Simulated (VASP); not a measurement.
```xyz
3
Lattice="2.2103 -3.8284 0.0000 2.2103 3.8284 0.0000 0.0000 0.0000 5.0074" Properties=species:S:1:pos:R:3 pbc="T T T"
Se     0.4973     0.8614     3.3383
Se     3.4260     0.0000     0.0000
Se     0.4973    -0.8614     1.6691
```

All values below come from PBE GGA, VASP's PBE PAW potentials (set 64) (plane waves; VASP). Numerical set-up: 300 eV cut-off, 6×6×5 Γ-centred mesh, Fermi-Dirac smearing of 0.010 eV, potentials Se.

Energy and stress use the plane-wave basis of the starting cell.

Problem. The ions, cell shape and volume are relaxed. Give the cell that the relaxation ends in.

Solution. 
```xyz
3
Lattice="2.2543 -3.9046 0.0000 2.2543 3.9046 0.0000 0.0000 0.0000 5.0530" Properties=species:S:1:pos:R:3 pbc="T T T"
Se     2.7496    -3.0468     3.3687
Se     3.5182     0.0000     5.0530
Se     2.7496     3.0468     1.6843
```
Space group P3_121 (152), at a tolerance of 0.03 Å.

Problem. How do energy and volume change from the first to the last step?

Solution. The energy (σ→0) changes by -2.4 meV/atom and the volume by +5.0 %, in 8 ionic steps.

```tsv
step	E(σ→0) (eV)	max force (eV/Å)	pressure (GPa)	volume (Å³)
1	-10.5018	0.103	0.98	84.75
2	-10.5034	0.205	-0.66	86.88
3	-10.5062	0.071	0.05	85.91
4	-10.5069	0.054	0.05	86.12
5	-10.5076	0.007	0.05	86.65
6	-10.5079	0.006	0.04	86.88
7	-10.5085	0.004	0.02	87.57
8	-10.5091	0.003	0.01	88.95
```

The structure is a typed Se crystal (P3_121). This run relaxes it. Symmetry was kept, so distortions that lower it aren't found. The run is one of a series of settings (EDIFFG = -0.01, IBRION = 2, ISIF = 3, NSW = 50 against the base run), some of them coarse on purpose.
